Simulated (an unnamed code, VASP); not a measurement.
# W (linear W chain) in two plane-wave programs, part 2 of 2

One calculation is typed for both programs; each brings its own data sets. How far apart do they land? The cell is taken from a series of runs on this material, whose earlier steps may have relaxed, scaled, displaced or heated it; both programs get it as it stands.

VASP 6.6.1 and the unnamed code.

So far: Set-up; the unnamed code: single point, RPBE, pair 1; VASP: single point, RPBE, pair 1; Comparison; What the set-up changes; the unnamed code: single point, RPBE, pair 2.

## Step 7: VASP: single point, RPBE, pair 2

Level of this step: RPBE, spin-polarised from a ferromagnetic start; plane waves and PAW (W) (VASP).

The same cell, functional, mesh and smearing now go to VASP, with its own data sets.

The input, INCAR:

```
SYSTEM = W
PREC = Accurate
ENCUT = 600
EDIFF = 1E-06
NELM = 200
ISMEAR = -1
SIGMA = 0.05
LREAL = .FALSE.
ALGO = Normal
GGA = RP
NBANDS = 10
ISPIN = 2
MAGMOM = 1.12
LASPH = .TRUE.
LMAXMIX = 4
LORBIT = 11
LWAVE = .FALSE.
LCHARG = .FALSE.
ISIF = 2
GGA_COMPAT = .FALSE.
```

The input, POSCAR:

```
W
1.0
    7.5000000000      0.0000000000      0.0000000000
    0.0000000000      7.5000000000      0.0000000000
    0.0000000000      0.0000000000      2.4915070919
W
1
Direct
    0.5000000000      0.5000000000      0.0000000000
```

The input, KPOINTS:

```
Automatic mesh
0
Gamma
1 1 33
0 0 0
```

Potentials, in the order of the species: W (PBE family, release 64).

Launch:

```sh
> mpirun -np 1 vasp_std
```

Numbers of over 12 decimals in the logs are rounded to 6 here.

Log:

```text
[banner, memory and clock lines left out]
running    1 mpi-ranks, on    1 nodes
[...]
[... a notice as in an earlier step ...]

 LDA part: xc-table for (Slater+PW92), standard interpolation
 POSCAR, INCAR and KPOINTS ok, starting setup
[...]
entering main loop
       N       E                     dE             d eps       ncg     rms          rms(c)
DAV:   1     0.185416822535E+02    0.18542E+02   -0.16876E+03   680   0.398E+02
DAV:   2    -0.519856125520E+01   -0.23740E+02   -0.20733E+02  1220   0.564E+01
DAV:   3    -0.713547501434E+01   -0.19369E+01   -0.18714E+01   812   0.216E+01
DAV:   4    -0.715690897088E+01   -0.21434E-01   -0.21385E-01   816   0.249E+00
[...]
DAV:  20    -0.681877700348E+01    0.10526E-04   -0.64684E-05   680   0.676E-02    0.374E-04
DAV:  21    -0.681877355712E+01    0.34464E-05   -0.10425E-05   684   0.265E-02    0.334E-04
DAV:  22    -0.681877359995E+01   -0.42829E-07   -0.17917E-06   680   0.886E-03
   1 F= -.68187736E+01 E0= -.68087078E+01  d E =-.201316E-01  mag=     2.0407
```

Parts of OUTCAR (step 7):

```text
  Total       -0.1973034     -0.1973034     -3.7393983     -0.0000000      0.0000000      0.0000000
  in kB       -2.2555921     -2.2555921    -42.7491672     -0.0000000      0.0000000      0.0000000
  external PRESSURE =     -15.7534504 kB  Pullay stress =       0.0000000 kB

  FREE ENERGIE OF THE ION-ELECTRON SYSTEM (eV)
  ---------------------------------------------------
  free  energy   TOTEN  =        -6.8187735999 eV

  energy  without entropy=       -6.7986419629  energy(sigma->0) =       -6.80870778

 magnetization (x)
# of ion       s       p       d       tot
------------------------------------------
    1        0.099   0.028   1.500   1.627

[... 1 part as in an earlier step ...]

[... 3 further parts left out ...]
[key lines of the parts left out:]
E-fermi :  -2.8528
```

## Step 8: Differences

What differs besides the data sets and the points named for the pairs above, as far as they apply: VASP starts from the moments at which the unnamed code ended; the data sets hold 14 valence electrons in the unnamed code (on its default PAW (the set named soft_2) files) and 6 in VASP; site moments are counted in spheres of each program's own size. Total energies have different zeros and are not compared.

The two programs side by side:

| quantity | unnamed code | VASP | difference |
| --- | --- | --- | --- |
| pressure (GPa) | -1.33 | -1.58 | +0.24 |
| total moment (μB) | 2.03 | 2.04 | -0.01 |
| moment on W1 (μB) | 1.12 | 1.63 | -0.51 |

## Step 9: unnamed code: single point, RPBE, pair 3

A single point takes one fixed geometry, so differences don't come from the geometry; what else differs is listed under the comparison. The cell compared in this pair holds 146.64 Å³, against 140.15 Å³ for the pair before.

The cell is taken from a series of runs on this material, whose earlier steps may have relaxed, scaled, displaced or heated it; both programs get it as it stands.

The input, input.yaml:

```yaml
crystal:
  lattice:
    - [7.5, 0.0, 0.0]
    - [0.0, 7.5, 0.0]
    - [0.0, 0.0, 2.6068546424]
  atoms:
    - { symbol: W, position: [0.5, 0.5, 0.0], spin: 2.0 }
magnetization:
  spin_polarized: true
kpoints:
  mp_grid: { grid: [1, 1, 31] }
scf:
  occupations: { method: fermi_dirac, width: 0.05 }
hamiltonian:
  xc: rpbe
output:
  transmission:
    e_range: [-2, 2]
    de: 0.035
    kmesh: [1, 1]
    reduced_basis: true
    leads: [[0, 0]]
  stress: true
```

Launch:

```sh
> dft run input.yaml --threads 4 --pin off --max-ram 8192MiB --backend cpu --events-out ev --progress --plain --runs-dir out
```

Log:

```text
[...]
Crystal: 1 atoms, lattice volume = 146.636 Å³
Basis set: ecut = 420 eV, 2873 PW (Γ)
Bands: 12, of which v1, the nominal top of the filled ones, is band 7 counted from 1 (6 counted from 0)
Symmetry: 16 space group operations
[...]
k-points: 16 of 31
[...]
Starting moments: Σ|m| = 2 μB on 1 of 1 site
[...]
--- Transmission ---
  basis      : 497 plane waves across, 4 finite elements along
  points     : 1, standing for a mesh of 1 x 1
[...]
crystal 0  : W1, at the sites [0, 0], period 2.6069 Å: whole cells are its period
[...]
filled         : 12.1 meV under the level at which it is neutral
    channels       : 6.000000e0 up, 4.000000e0 down
[...]
[key lines of the parts left out:]
SCF converged after 12 iterations
Magnetization: 2.4468 μB (8.2234 up, 5.7766 down)
Free energy (F): -10391.757363 eV
Fermi energy:    -1.344686 eV
P = ⅓ Tr σ = -1.7866 GPa (-17.866 kbar)
```

Wall time 23 s (4 threads of Intel Xeon Platinum 8488C (Sapphire Rapids), shared host).

## Step 10: VASP: single point, RPBE, pair 3

The same cell, functional, mesh and smearing now go to VASP, with its own data sets.

Changes to INCAR since step 7:

```diff
@@ -12,3 +12,3 @@
 ISPIN = 2
-MAGMOM = 1.12
+MAGMOM = 1.44
 LASPH = .TRUE.
```

Changes to POSCAR since step 7:

```diff
@@ -4,3 +4,3 @@
     0.0000000000      7.5000000000      0.0000000000
-    0.0000000000      0.0000000000      2.4915070919
+    0.0000000000      0.0000000000      2.6068546424
 W
```

The input, KPOINTS:

```
Automatic mesh
0
Gamma
1 1 31
0 0 0
```

Launch:

```sh
> mpirun -np 1 vasp_std
```

Log:

```text
[... set-up lines as in an earlier step ...]
 entering main loop
       N       E                     dE             d eps       ncg     rms          rms(c)
DAV:   1     0.169350371992E+02    0.16935E+02   -0.17377E+03   640   0.401E+02
DAV:   2    -0.490305163199E+01   -0.21838E+02   -0.19461E+02  1160   0.532E+01
DAV:   3    -0.685930827252E+01   -0.19563E+01   -0.18850E+01   798   0.212E+01
DAV:   4    -0.688102182336E+01   -0.21714E-01   -0.21677E-01   732   0.250E+00
[...]
DAV:  19    -0.661370375887E+01    0.18020E-04   -0.17259E-04   640   0.965E-02    0.391E-04
DAV:  20    -0.661369268202E+01    0.11077E-04   -0.36536E-05   644   0.435E-02    0.140E-04
DAV:  21    -0.661369247430E+01    0.20773E-06   -0.18540E-06   648   0.995E-03
   1 F= -.66136925E+01 E0= -.66007195E+01  d E =-.259460E-01  mag=     2.4479
```

OUTCAR, selected parts (step 10):

```text
  Total       -0.1918204     -0.1918204     -4.8864636      0.0000000      0.0000000      0.0000000
  in kB       -2.0958783     -2.0958783    -53.3907364      0.0000000      0.0000000      0.0000000
  external PRESSURE =     -19.1941643 kB  Pullay stress =       0.0000000 kB

  FREE ENERGIE OF THE ION-ELECTRON SYSTEM (eV)
  ---------------------------------------------------
  free  energy   TOTEN  =        -6.6136924743 eV

  energy  without entropy=       -6.5877465127  energy(sigma->0) =       -6.60071949

 magnetization (x)
# of ion       s       p       d       tot
------------------------------------------
    1        0.123   0.030   1.791   1.945

[... 1 part as in an earlier step ...]

[... 3 further parts left out ...]
[key lines of the parts left out:]
E-fermi :  -2.9671
```

## Step 11: Comparison

What differs besides the data sets and the points named for the pairs above, as far as they apply: the data sets hold 14 valence electrons in the unnamed code (on its default PAW (the set named soft_2) files) and 6 in VASP. Total energies have different zeros and are not compared.

The two programs side by side:

| quantity | unnamed code | VASP | difference |
| --- | --- | --- | --- |
| pressure (GPa) | -1.79 | -1.92 | +0.13 |
| total moment (μB) | 2.45 | 2.45 | 0.00 |
| moment on W1 (μB) | 1.44 | 1.95 | -0.51 |

## Step 12: Results

| Quantity | Value |
| --- | --- |
| difference in pressure (single point, RPBE, pair 1) | 4.5 GPa |
| difference in total moment (single point, RPBE, pair 2) | -0.0089 μB |
| difference in total moment (single point, RPBE, pair 3) | -0.0011 μB |

The difference in pressure is 4.5 GPa (single point, RPBE, pair 1), beyond the 1 GPa picked in this series as the mark of a large difference. The data sets hold unlike numbers of valence electrons (14 in the unnamed code and 6 in VASP), so part of the differences may come from the potentials. Single point, RPBE, pair 1, VASP with the data sets W_sv and a cutoff of 500 eV: the difference in pressure goes from 4.5 to -0.75 GPa. 5 further pairs of this series are not shown here. How closely two codes agree says nothing of how well the functional describes the real material.

[Lines on the potential files, build, host, timing and source positions are cut from VASP's logs without a mark.]

[Logs are printed without paths, hosts, clocks, repeated set-up lines and the standing remarks that a program may print on its own settings, such as how far it seeks lower states.]

[Hosts, paths, dates, database ids (printed as entryN), source tags and the programs' standing remarks are cut or masked in the printed files.]

[VASP runs that did not converge can be left out without a line of their own.]
